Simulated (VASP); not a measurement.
Consider the following.

```xyz
3
Lattice="1.5623 -2.7060 0.0000 1.5623 2.7060 0.0000 0.0000 0.0000 3.4544" Properties=species:S:1:pos:R:3 pbc="T T T"
Hf     0.0000     0.0000     0.0000
B      1.5623     0.9020     1.7272
B      1.5623    -0.9020     1.7272
```

These are PBEsol GGA, VASP's PBE PAW potentials (set 64) (plane waves; VASP) values and carry that method's errors. Run with 600 eV cut-off, 18×18×14 Γ-centred mesh, first-order Methfessel-Paxton smearing of 0.10 eV, potentials Hf_pv B.

Each row applies one change to this cell, which was relaxed at other settings and keeps the small stress of the first row; at a fixed cut-off the stress holds a Pulay part, so it need not integrate to ΔE exactly. Stress is in GPa, positive when the cell is compressed.

```tsv
change	ΔE (meV/atom)	σxx	σyy	σzz	largest shear component, with its sign (GPa)	largest force (eV/Å)
none	0.0	0.26	0.26	-0.86	0.00	0.000
biaxial strain of +0.5 % in the xy plane	0.8	-3.14	-3.14	-2.13	0.00	0.000
biaxial strain of -0.5 % in the xy plane	1.3	3.81	3.81	0.47	0.00	0.000
biaxial strain of +1.0 % in the xy plane	3.7	-6.39	-6.39	-3.33	0.00	0.000
biaxial strain of -1.0 % in the xy plane	4.7	7.52	7.52	1.87	0.00	0.000
biaxial strain of +1.5 % in the xy plane	8.6	-9.50	-9.50	-4.49	0.00	0.000
biaxial strain of -1.5 % in the xy plane	10.4	11.39	11.39	3.35	0.00	0.000
biaxial strain of +2.0 % in the xy plane	15.3	-12.46	-12.46	-5.61	0.00	0.000
biaxial strain of -2.0 % in the xy plane	18.5	15.42	15.42	4.91	0.00	0.000
biaxial strain of +2.5 % in the xy plane	23.9	-15.29	-15.29	-6.68	0.00	0.000
biaxial strain of -2.5 % in the xy plane	28.9	19.62	19.62	6.56	0.00	0.000
biaxial strain of +3.0 % in the xy plane	34.3	-17.99	-17.99	-7.70	0.00	0.000
biaxial strain of -3.0 % in the xy plane	41.9	23.98	23.98	8.32	0.00	0.000
```

Failed runs are left out, and for metals the shear rows, which the mesh's noise covers.

The compound is HfB2 in the AlB2 type structure.
